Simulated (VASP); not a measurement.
Given:

```
CELL_PARAMETERS angstrom
      0.00000     1.78159     1.78159
      1.78159     0.00000     1.78159
      1.78159     1.78159     0.00000
ATOMIC_POSITIONS crystal
  C  0.00000 0.00000 0.00000
  C  0.25000 0.25000 0.25000
```

The numbers are results of r2SCAN meta-GGA, VASP's PBE PAW potentials (set 64) (plane waves; VASP 6.6.1), not measurements. Settings: 600 eV cut-off, 14×14×14 Γ-centred mesh, Gaussian smearing of 0.050 eV, potentials C.

Each row applies one change to this cell, which was relaxed at other settings and keeps the small stress of the first row; at a fixed cut-off the stress holds a Pulay part, so it need not integrate to ΔE exactly. Stress is in GPa, positive when the cell is compressed; gaps are those on the k-mesh, and 0.00 means metallic.

```
change                                    ΔE (meV/atom)     σxx     σyy    σzz  largest shear component, with its sign (GPa)  largest force (eV/Å)  gap (eV)
----------------------------------------  -------------  ------  ------  -----  --------------------------------------------  --------------------  --------
none                                                0.0   -0.76   -0.76  -0.76                                          0.00                 0.000      4.33
biaxial strain of +0.5 % in the xy plane            1.1   -6.77   -6.77  -1.93                                          0.00                 0.000      4.17
biaxial strain of -0.5 % in the xy plane            1.1    5.50    5.50   0.47                                          0.00                 0.000      4.28
biaxial strain of +1.0 % in the xy plane              …       …       …      …                                             …                     …         …
biaxial strain of -1.0 % in the xy plane            4.5   12.03   12.03   1.77                                          0.00                 0.000      4.24
biaxial strain of +1.5 % in the xy plane            9.4  -18.07  -18.07  -4.07                                          0.00                 0.000      3.87
biaxial strain of -1.5 % in the xy plane              …       …       …      …                                             …                     …         …
biaxial strain of +2.0 % in the xy plane           16.6  -23.37  -23.37  -5.05                                          0.00                 0.000      3.72
biaxial strain of -2.0 % in the xy plane           18.2   25.90   25.90   4.59                                          0.00                 0.000      4.14
biaxial strain of +2.5 % in the xy plane           25.7  -28.45  -28.45  -5.98                                          0.00                 0.000      3.57
biaxial strain of -2.5 % in the xy plane           28.7   33.25   33.25   6.11                                          0.00                 0.000      4.09
biaxial strain of +3.0 % in the xy plane           36.7  -33.32  -33.32  -6.85                                          0.00                 0.000      3.43
biaxial strain of -3.0 % in the xy plane           41.8   40.91   40.91   7.72                                          0.00                 0.000      4.04
```

Task: Fill in the missing entries.

Result: 
- biaxial strain of +1.0 % in the xy plane, ΔE (meV/atom): 4.2
- biaxial strain of +1.0 % in the xy plane, σxx: -12.54
- biaxial strain of +1.0 % in the xy plane, σyy: -12.54
- biaxial strain of +1.0 % in the xy plane, σzz: -3.02
- biaxial strain of +1.0 % in the xy plane, largest shear component, with its sign (GPa): 0.00
- biaxial strain of +1.0 % in the xy plane, largest force (eV/Å): 0.000
- biaxial strain of +1.0 % in the xy plane, gap (eV): 4.02
- biaxial strain of -1.5 % in the xy plane, ΔE (meV/atom): 10.2
- biaxial strain of -1.5 % in the xy plane, σxx: 18.82
- biaxial strain of -1.5 % in the xy plane, σyy: 18.82
- biaxial strain of -1.5 % in the xy plane, σzz: 3.14
- biaxial strain of -1.5 % in the xy plane, largest shear component, with its sign (GPa): 0.00
- biaxial strain of -1.5 % in the xy plane, largest force (eV/Å): 0.000
- biaxial strain of -1.5 % in the xy plane, gap (eV): 4.19

Failed runs are left out, and for metals the shear rows, which the mesh's noise covers.

The compound is C in the diamond structure.
